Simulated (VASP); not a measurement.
Calculation: PBE GGA with D3 dispersion (Becke-Johnson damping), VASP's PBE PAW potentials (set 64) (plane waves; VASP 6.6.1).

VASP input:

### POSCAR
```
MoSe2
1
    1.6394334121    -2.8395823826     0.0000000000
    1.6394334121     2.8395823826    -0.0000000000
    0.0000000000    -0.0000000000    12.7046682783
Mo Se
2 4
Direct
  0.3333330000   0.6666670000   0.2500000000
  0.6666670000   0.3333330000   0.7500000000
  0.3333330000   0.6666670000   0.8818592666
  0.6666670000   0.3333330000   0.3818592666
  0.6666670000   0.3333330000   0.1181407334
  0.3333330000   0.6666670000   0.6181407334
```

INCAR:
```
SYSTEM = MoSe2
PREC = Accurate
ENCUT = 520
EDIFF = 1E-7
NELM = 100
ALGO = Normal
LREAL = .FALSE.
LASPH = .TRUE.
ISMEAR = -5
GGA = PE
IVDW = 12
LMAXMIX = 4
LWAVE = .FALSE.
LCHARG = .TRUE.
LORBIT = 11
NEDOS = 601
ISIF = 2
LEFG = .TRUE.
```

### KPOINTS
```
Automatic mesh
0
Gamma
9 9 2
0 0 0
```

POTCAR, in this order: Mo_sv Se (PBE.64 set). Program: vasp_std.

The run wrote:

**OUTCAR**
```
 ion  position               nearest neighbor table
   1  0.333  0.667  0.250-   4 2.53   5 2.53   4 2.53   5 2.53   4 2.53   5 2.53
   2  0.667  0.333  0.750-   3 2.53   6 2.53   3 2.53   6 2.53   3 2.53   6 2.53
   3  0.333  0.667  0.882-   2 2.53   2 2.53   2 2.53
   4  0.667  0.333  0.382-   1 2.53   1 2.53   1 2.53
   5  0.667  0.333  0.118-   1 2.53   1 2.53   1 2.53
   6  0.333  0.667  0.618-   2 2.53   2 2.53   2 2.53
  LATTYP: Found a hexagonal cell.
 ALAT       =     3.2788671855
 C/A-ratio  =     3.8747126857
 Subroutine PRICEL returns:
 Original cell was already a primitive cell.
 Subroutine GETGRP returns: Found 24 space group operations
The static configuration has the point symmetry D_3d.
 The point group associated with its full space group is D_6h.
The dynamic configuration has the point symmetry D_3d.
 Subroutine INISYM returns: Found 24 space group operations
 Subroutine IBZKPT returns following result:
 Found     24 irreducible k-points:

 Following reciprocal coordinates:
            Coordinates               Weight
  0.000000  0.000000  0.000000      1.000000
  0.111111  0.000000  0.000000      6.000000
  0.222222  0.000000  0.000000      6.000000
  0.333333  0.000000  0.000000      6.000000
  0.444444  0.000000  0.000000      6.000000
  0.111111  0.111111  0.000000      6.000000
  0.222222  0.111111  0.000000     12.000000
  0.333333  0.111111  0.000000     12.000000
  0.444444  0.111111  0.000000      6.000000
  0.222222  0.222222  0.000000      6.000000
  0.333333  0.222222  0.000000     12.000000
  0.333333  0.333333  0.000000      2.000000
  0.000000  0.000000  0.500000      1.000000
  0.111111  0.000000  0.500000      6.000000
  0.222222  0.000000  0.500000      6.000000
  0.333333  0.000000  0.500000      6.000000
  0.444444  0.000000  0.500000      6.000000
  0.111111  0.111111  0.500000      6.000000
  0.222222  0.111111  0.500000     12.000000
  0.333333  0.111111  0.500000     12.000000
  0.444444  0.111111  0.500000      6.000000
  0.222222  0.222222  0.500000      6.000000
  0.333333  0.222222  0.500000     12.000000
  0.333333  0.333333  0.500000      2.000000
   k-points           NKPTS =     24   k-points in BZ     NKDIM =     24   number of bands    NBANDS=     31
   number of dos      NEDOS =    601   number of ions     NIONS =      6
   total plane-waves  NPLWV =  55296
   dimension x,y,z NGX =    24 NGY =   24 NGZ =   96
   dimension x,y,z NGXF=    48 NGYF=   48 NGZF=  192
   ions per type =               2   4
   PREC   = accura    normal or accurate (medium, high low for compatibility)
   ISTART =      0    job   : 0-new  1-cont  2-samecut
   ICHARG =      2    charge: 1-file 2-atom 10-const
   ISPIN  =      1    spin polarized calculation?
   LNONCOLLINEAR =      F non collinear calculations
   LSORBIT =      F    spin-orbit coupling
   INIWAV =      1    electr: 0-lowe 1-rand  2-diag
   ENCUT  =  520.0 eV  38.22 Ry    6.18 a.u.   6.10  6.10 23.62*2*pi/ulx,y,z
   NELM   =    100;   NELMIN=  2; NELMDL= -5     # of ELM steps
   EDIFF  = 0.1E-06   stopping-criterion for ELM
   LREAL  =      F    real-space projection
   NLSPLINE    = F    spline interpolate recip. space projectors
   LMAXMIX     =    4 max onsite mixed and CHGCAR
   VOSKOWN=      0    Vosko Wilk Nusair interpolation
   EDIFFG = 0.1E-05   stopping-criterion for IOM
   NSW    =      0    number of steps for IOM
   NBLOCK =      1;   KBLOCK =      1    inner block; outer block
   IBRION =     -1    ionic relax: 0-MD 1-quasi-New 2-CG
   NFREE  =      0    steps in history (QN), initial steepest desc. (CG)
   ISIF   =      2    stress and relaxation
   ISYM   =      2    0-nonsym 1-usesym 2-fastsym
   TEIN   =    0.0    initial temperature
   TEBEG  =    0.0;   TEEND  =   0.0 temperature during run
...
```

### OSZICAR
```
       N       E                     dE             d eps       ncg     rms          rms(c)
DAV:   1     0.445576018042E+03    0.44558E+03   -0.29140E+04  1688   0.157E+03
DAV:   2    -0.147675062563E+02   -0.46034E+03   -0.45050E+03  1816   0.387E+02
DAV:   3    -0.411353261617E+02   -0.26368E+02   -0.26168E+02  1901   0.776E+01
DAV:   4    -0.417303391714E+02   -0.59501E+00   -0.59351E+00  1860   0.112E+01
DAV:   5    -0.417430514403E+02   -0.12712E-01   -0.12708E-01  1982   0.148E+00    0.253E+01
DAV:   6    -0.405327107070E+02    0.12103E+01   -0.16214E+01  1679   0.206E+01    0.762E+00
DAV:   7    -0.401654679859E+02    0.36724E+00   -0.10531E+01  1669   0.144E+01    0.683E+00
DAV:   8    -0.398054186326E+02    0.36005E+00   -0.16167E+00  1903   0.644E+00    0.171E+00
DAV:   9    -0.398099713081E+02   -0.45527E-02   -0.13963E-01  1948   0.183E+00    0.962E-01
DAV:  10    -0.398053641743E+02    0.46071E-02   -0.33088E-02  1871   0.102E+00    0.128E-01
DAV:  11    -0.398055873569E+02   -0.22318E-03   -0.99839E-04  1793   0.177E-01    0.589E-02
DAV:  12    -0.398055670584E+02    0.20298E-04   -0.29479E-04  1888   0.966E-02    0.132E-02
DAV:  13    -0.398055800718E+02   -0.13013E-04   -0.39058E-05  1782   0.344E-02    0.131E-02
DAV:  14    -0.398055803506E+02   -0.27881E-06   -0.90896E-06  1958   0.165E-02    0.269E-03
DAV:  15    -0.398055803535E+02   -0.28340E-08   -0.27571E-07  1559   0.263E-03
   1 F= -.42683694E+02 E0= -.42683694E+02  d E =0.000000E+00
```

### OUTCAR
```
------------------------ aborting loop because EDIFF is reached ----------------------------------------
 Edisp (eV)   -2.87811
  FORCE on cell =-STRESS in cart. coord.  units (eV):
  Direction    XX          YY          ZZ          XY          YZ          ZX
  --------------------------------------------------------------------------------------
  Total       0.01467     0.01467     0.10930     0.00000     0.00000     0.00000
  in kB       0.19869     0.19869     1.48038     0.00000     0.00000     0.00000
  external pressure =        0.63 kB  Pullay stress =        0.00 kB
  volume of cell :      118.29
      direct lattice vectors                 reciprocal lattice vectors
     1.639433412 -2.839582383  0.000000000     0.304983415 -0.176082231  0.000000000
     1.639433412  2.839582383  0.000000000     0.304983415  0.176082231  0.000000000
     0.000000000  0.000000000 12.704668278     0.000000000  0.000000000  0.078711225
  FREE ENERGIE OF THE ION-ELECTRON SYSTEM (eV)
  ---------------------------------------------------
  free  energy   TOTEN  =       -42.6836940464 eV

  energy  without entropy=      -42.6836940464  energy(sigma->0) =      -42.68369405

 total charge

# of ion       s       p       d       tot
------------------------------------------
    1        2.274   6.186   3.955  12.415
    2        2.274   6.186   3.955  12.415
    3        1.481   2.329   0.066   3.876
    4        1.481   2.329   0.066   3.876
    5        1.481   2.329   0.066   3.876
    6        1.481   2.329   0.066   3.876
--------------------------------------------------
tot         10.471  21.689   8.173  40.333

 Electric field gradients after diagonalization (V/A^2)
 (convention: |V_zz| > |V_xx| > |V_yy|)
----------------------------------------------------------------------
 ion       V_xx      V_yy      V_zz     asymmetry (V_yy - V_xx)/ V_zz
----------------------------------------------------------------------
   1      35.284    35.279   -70.563       0.000
   2      35.285    35.279   -70.563       0.000
   3      44.582    44.582   -89.163       0.000
   4      44.582    44.582   -89.163       0.000
   5      44.582    44.581   -89.163       0.000
   6      44.582    44.582   -89.163       0.000
```
(Selected blocks of OUTCAR.)

The compound is MoSe2 in the 2H layered structure. It was relaxed first.
